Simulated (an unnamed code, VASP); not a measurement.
# SiBPC (SiC/BP (110)) in two plane-wave programs, part 2 of 2

Wanted: the spread between two codes on one cell, functional and k mesh.

VASP 6.6.1 and the unnamed code.

So far. Step 2 (VASP: single point, LDA): The run ends at a pressure of 4.65 GPa, with forces up to 0.18 eV/Å.

**3. The unnamed code: single point, LDA**

Level of this step: the unnamed code beside VASP: Kohn-Sham DFT, plane waves, LDA (unnamed code).

The unnamed code runs on its default PAW (the set named soft_2) files.

The same cell, functional (in two slightly different forms), mesh and smearing now go to the unnamed code, which takes its cutoff from its data sets.

Contents of input.yaml:

```yaml
crystal:
  lattice:
    - [3.062840765, 0.0, 0.0]
    - [0.0, 4.331438594, 0.0]
    - [0.0, 0.0, 19.0734478701]
  atoms:
    - { symbol: Si, position: [0.0, 0.0386690319, 0.0043551631] }
    - { symbol: Si, position: [0.5, 0.5295944772, 0.0805387121] }
    - { symbol: Si, position: [0.0, 0.0290828084, 0.1635625506] }
    - { symbol: Si, position: [0.5, 0.5290828084, 0.2430437374] }
    - { symbol: Si, position: [0.0, 0.0295944772, 0.3260675769] }
    - { symbol: Si, position: [0.5, 0.5386690319, 0.4022511249] }
    - { symbol: C, position: [0.5, 0.2795414559, 0.9988010865] }
    - { symbol: C, position: [0.0, 0.7778246496, 0.0828915137] }
    - { symbol: C, position: [0.5, 0.2782585742, 0.161969816] }
    - { symbol: C, position: [0.0, 0.7782585742, 0.244636472] }
    - { symbol: C, position: [0.5, 0.2778246496, 0.3237147753] }
    - { symbol: C, position: [0.0, 0.7795414559, 0.4078052015] }
    - { symbol: B, position: [0.0, 0.9618525234, 0.4842882146] }
    - { symbol: B, position: [0.5, 0.4686164155, 0.5779116317] }
    - { symbol: B, position: [0.0, 0.9685916415, 0.6592128022] }
    - { symbol: B, position: [0.5, 0.4685916415, 0.7473934858] }
    - { symbol: B, position: [0.0, 0.9686164155, 0.8286946563] }
    - { symbol: B, position: [0.5, 0.4618525234, 0.9223180734] }
    - { symbol: P, position: [0.5, 0.2205993951, 0.4943654122] }
    - { symbol: P, position: [0.0, 0.7240806423, 0.5734836371] }
    - { symbol: P, position: [0.5, 0.2232883849, 0.6623230364] }
    - { symbol: P, position: [0.0, 0.7232883849, 0.7442832516] }
    - { symbol: P, position: [0.5, 0.2240806423, 0.8331226509] }
    - { symbol: P, position: [0.0, 0.7205993951, 0.9122408758] }
hamiltonian:
  xc: lda
  pseudopotentials: { kind: paw }
kpoints:
  mp_grid: { grid: [7, 5, 1] }
scf:
  occupations: { method: gaussian, width: 0.05 }
  n_extra_bands: 10
output:
  forces: true
  eigenvalues: true
```

Command:

```sh
$ dft run input.yaml --threads 8 --pin off --max-ram 18432MiB --backend cpu --events-out ev --progress --plain --runs-dir out
```

Numbers of over 12 decimals in the logs are rounded to 6 here.

What it wrote:

```text
scf.n_extra_bands = 10 over 48 filled bands (N_el = 96.0): the run solves 58 bands
Engine: dft, aarch64-unknown-linux-gnu
Pseudopotentials: kind: paw
Pseudopotential: Si, paw, valence charge 4, recommended cutoff 420 eV (normal), Si.paw
Pseudopotential: C, paw, valence charge 4, recommended cutoff 420 eV (normal), C.paw
Pseudopotential: B, paw, valence charge 3, recommended cutoff 420 eV (normal), B.paw
Pseudopotential: P, paw, valence charge 5, recommended cutoff 420 eV (normal), P.paw
Functional definition: SPW92
  exchange = slater_x
  correlation = pw_c
Crystal: 24 atoms, lattice volume = 253.038 Å³
Basis set: ecut = 420 eV, 4931 PW (Γ)
Bands: 58, of which v1, the nominal top of the filled ones, is band 48 counted from 1 (47 counted from 0)
Symmetry: 4 space group operations
Space group: Pmn21 (ITA 31), of the structure as read, at distance tolerance 6.3e-5 Å
k-points: 12 of 35 (time reversal used)
Non-local potential: Si, projectors of the file, l = 0: 2, l = 1: 2, l = 2: 2
Non-local potential: C, projectors of the file, l = 0: 2, l = 1: 2, l = 2: 1
Non-local potential: B, projectors of the file, l = 0: 2, l = 1: 2, l = 2: 1
Non-local potential: P, projectors of the file, l = 0: 2, l = 1: 2, l = 2: 2
PAW form: soft (Blöchl's): semilocal exchange-correlation on the pseudo side does not see the compensation charge
PAW frozen core: Si, regenerated for the run's functional, and the local potential with it (the file was generated under x = pbe(κ = 0.804, μ = 0.219515), c = pbe(β = 0.066725))
PAW frozen core: C, regenerated for the run's functional, and the local potential with it (the file was generated under x = pbe(κ = 0.804, μ = 0.219515), c = pbe(β = 0.066725))
PAW frozen core: B, regenerated for the run's functional, and the local potential with it (the file was generated under x = pbe(κ = 0.804, μ = 0.219515), c = pbe(β = 0.066725))
PAW frozen core: P, regenerated for the run's functional, and the local potential with it (the file was generated under x = pbe(κ = 0.804, μ = 0.219515), c = pbe(β = 0.066725))
PAW one-centre angular grid: Si, 110 points (default); XC on 64 Gauss nodes
PAW one-centre angular grid: C, 110 points (default); XC on 64 Gauss nodes
PAW one-centre angular grid: B, 110 points (default); XC on 64 Gauss nodes
PAW one-centre angular grid: P, 110 points (default); XC on 64 Gauss nodes
Initial density: superposition of atomic densities (neutral atoms: chi_scale 0, normalization atom), corrected by the library's trained network
Initial wavefunctions: pseudopotential atomic-orbital guess
Functional: x = slater, c = lda
SCF iter   1: F=—  HF=-10371.553112 eV  |F-HF|=—  |Δ(HF+E_count)|=         —  Δρ=6.44e-3  dr2=2.75e-1  ethr=1.77e-3  ⟨swp⟩=10.3  Hψ=3924  notcnv=0  defer=3
preconditioner: auto → Resta (q_TF=auto, 2.321 Å⁻¹)  ε∞=6.2  [insulator: Δε(μ)=0.379 eV  Ē_g=9.982 eV  σ=0.050 eV  W_gap=1.00  n_scr=50 (ndim 8)  ℏωp=22.9 eV  f_vac=0.000  D(μ)=0.00/eV (n_scr^D=0)  ε∞_Penn≈6.2]
SCF iter   2: F=—  HF=-10371.508874 eV  |F-HF|=—  |Δ(HF+E_count)|=   4.42e-2  Δρ=3.18e-3  dr2=3.77e-2  ethr=2.87e-4  ⟨swp⟩=2.8  Hψ=939  notcnv=0  defer=51
SCF iter   3: F=—  HF=-10371.501424 eV  |F-HF|=—  |Δ(HF+E_count)|=   7.45e-3  Δρ=1.01e-3  dr2=2.27e-3  ethr=3.93e-5  ⟨swp⟩=2.1  Hψ=896  notcnv=0  defer=52
SCF iter   4: F=—  HF=-10371.500862 eV  |F-HF|=—  |Δ(HF+E_count)|=   5.61e-4  Δρ=2.41e-4  dr2=1.56e-4  ethr=2.36e-6  ⟨swp⟩=2.0  Hψ=1091  notcnv=0  defer=52
SCF iter   5: F=—  HF=-10371.500836 eV  |F-HF|=—  |Δ(HF+E_count)|=   2.63e-5  Δρ=6.04e-5  dr2=8.56e-6  ethr=1.63e-7  ⟨swp⟩=2.0  Hψ=1199  notcnv=0  defer=52
SCF iter   6: F=—  HF=-10371.500743 eV  |F-HF|=—  |Δ(HF+E_count)|=   9.28e-5  Δρ=1.68e-5  dr2=6.05e-7  ethr=8.92e-9  ⟨swp⟩=2.7  Hψ=1199  notcnv=0  defer=55
SCF iter   7: F=-10371.500743 eV  HF=-10371.500743 eV  |F-HF|=2.76e-8  |Δ(HF+E_count)|=   4.81e-8  Δρ=3.78e-6  dr2=4.19e-8  ethr=1.04e-10  ⟨swp⟩=15.9  Hψ=3830  notcnv=0
SCF 1 converged in 7 iterations: F = -10371.500743 eV  dr2 = 4.19e-8
  greatest PAW one-centre occupation: 0.777 electrons in one spin orbital (limit 2), on the P atom at site 23 (counted from 0), in its partial waves of l = 0
SCF converged after 7 iterations
Free energy (F): -10371.500743 eV
Harris-Foulkes:  -10371.500743 eV  (|F-HF|=2.76e-8)
Internal energy: -10371.500382 eV  (E = F + TS)
E sigma→0 (E₀):  -10371.500562 eV
Entropy (-TS):   -0.000361 eV (-0.015 meV/atom)
Fermi energy:    10.547587 eV
--- Per-component energies (eV) ---
  E_band       = 328.928279
  E_kinetic    = 1572.556812
  E_local      = -1064.900546  (includes V_loc(G=0)·N_el)
  E_nonlocal   = 610.770876
  E_hartree    = 307.193428
  E_xc         = -1203.586796
  E_vxc        = -1270.800444  (∫ρ·V_xc dr)
  E_paw        = -7145.729107  (= ΣΔE_a)
  E_vpaw       = -133.084121  (= ΣTr[D̂ρ^β])
  E_aug_tail   = 0.000085  (compensation charges beyond the density's cutoff)
  E_ewald      = -3449.667228
  E_core_change = 1.862094  (= ΣΔE_core)
  E_smearing   = -0.000361  (= −TS)
  E_closure    = -0.000000  (closes the sum)
  Σ components = -10371.500743   (vs F -10371.500743, Δ=0.00e0)
--- Forces (eV/Å), atoms counted from 1 ---
  atom   1  Si     0.00000000    -0.13041481     0.03952785
  atom   2  Si     0.00000000    -0.11049184     0.02129100
  atom   3  Si     0.00000000    -0.13119174    -0.01049839
  atom   4  Si     0.00000000    -0.13119174     0.01049839
  atom   5  Si     0.00000000    -0.11049184    -0.02129100
  atom   6  Si     0.00000000    -0.13041481    -0.03952785
  atom   7  C      0.00000000     0.12406635    -0.01835771
  atom   8  C      0.00000000     0.15953420    -0.00131723
  atom   9  C     -0.00000000     0.13193031     0.01342773
  atom  10  C     -0.00000000     0.13193031    -0.01342773
  atom  11  C      0.00000000     0.15953420     0.00131723
  atom  12  C      0.00000000     0.12406635     0.01835771
  atom  13  B     -0.00000000    -0.12717685    -0.07259912
  atom  14  B      0.00000000    -0.17897973     0.00445829
  atom  15  B      0.00000000    -0.16304620     0.01077371
  atom  16  B      0.00000000    -0.16304620    -0.01077371
  atom  17  B      0.00000000    -0.17897973    -0.00445829
  atom  18  B     -0.00000000    -0.12717685     0.07259912
  atom  19  P      0.00000000     0.14029803     0.01136486
  atom  20  P      0.00000000     0.12556646     0.00743740
  atom  21  P      0.00000000     0.15991156    -0.01177825
  atom  22  P      0.00000000     0.15991156     0.01177825
  atom  23  P      0.00000000     0.12556646    -0.00743740
  atom  24  P      0.00000000     0.14029803    -0.01136486
  max |Σ_I F_I| component: 1.15e-5 eV/Å
--- Band table (eV; the first three rows and the last of 12) ---
  k-point 0: bands = [... 44 lower, 9.8815, 10.1781, 10.2574, 10.4864, 10.6087, 11.9323, 11.9440, 12.3128, ... 6 higher]
  k-point 1: bands = [... 44 lower, 9.7407, 9.7932, 9.8091, 9.8621, 10.9626, 12.0971, 12.2639, 12.8406, ... 6 higher]
  k-point 2: bands = [... 44 lower, 8.9937, 9.0541, 9.0848, 9.1182, 11.8187, 12.7391, 12.9788, 13.1315, ... 6 higher]
  k-point 11: bands = [... 44 lower, 7.9426, 8.0440, 8.3270, 8.4978, 13.2624, 13.3925, 13.6834, 13.7027, ... 6 higher]
```

It took 4.8 s on 8 threads of Arm Neoverse N1, shared host; peak memory 0.85 GiB; 35 s of CPU time.

**4. Side by side**

Known differences besides the potentials themselves: the two LDA forms differ slightly; the cutoff is 420 eV in the unnamed code and 520 eV in VASP; VASP's log shows a relativistic correction to its local exchange, the unnamed code's none. Total energies have different zeros and are not compared.

Both answers:

```
              quantity  unnamed  VASP  difference
gap on the k mesh (eV)   0.122  0.114      +0.009
```

Forces on 10 of the 24 atoms, those with the largest forces and the largest differences (eV/Å; atoms numbered as in POSCAR):

```
atom        unnamed x, y, z           VASP x, y, z
 Si1   0.000, -0.130, 0.040   0.000, -0.145, 0.023
  C8   0.000, 0.160, -0.001   0.000, 0.159, -0.003
 B13  0.000, -0.127, -0.073  0.000, -0.113, -0.052
 B14   0.000, -0.179, 0.004   0.000, -0.176, 0.003
 B15   0.000, -0.163, 0.011   0.000, -0.159, 0.011
 B16  0.000, -0.163, -0.011  0.000, -0.159, -0.011
 B17  0.000, -0.179, -0.004  0.000, -0.176, -0.003
 B18   0.000, -0.127, 0.073   0.000, -0.113, 0.052
 P21   0.000, 0.160, -0.012   0.000, 0.157, -0.012
 P22    0.000, 0.160, 0.012    0.000, 0.157, 0.012
```

The forces differ by 5.8 meV/Å r.m.s., which is 7.1 % of the r.m.s. force of 0.08 eV/Å (both taken over all components). A gap on the mesh is an upper bound, since the band edges may lie between its points.

**5. Results**

| Property | Result |
| --- | --- |
| r.m.s. force difference (single point, LDA) | 5.8 meV/Å |

The r.m.s. force difference is 5.8 meV/Å (single point, LDA), within the 12 meV/Å picked in this series as the mark of a large difference. How closely two codes agree says nothing of how well the functional describes the real material.

[Lines on the potential files, build, host, timing and source positions are cut from VASP's logs without a mark.]

[Logs are printed without paths, hosts, clocks, repeated set-up lines and the standing remarks that a program may print on its own settings, such as how far it seeks lower states.]

[Hosts, paths, dates, database ids (printed as entryN), source tags and the programs' standing remarks are cut or masked in the printed files.]
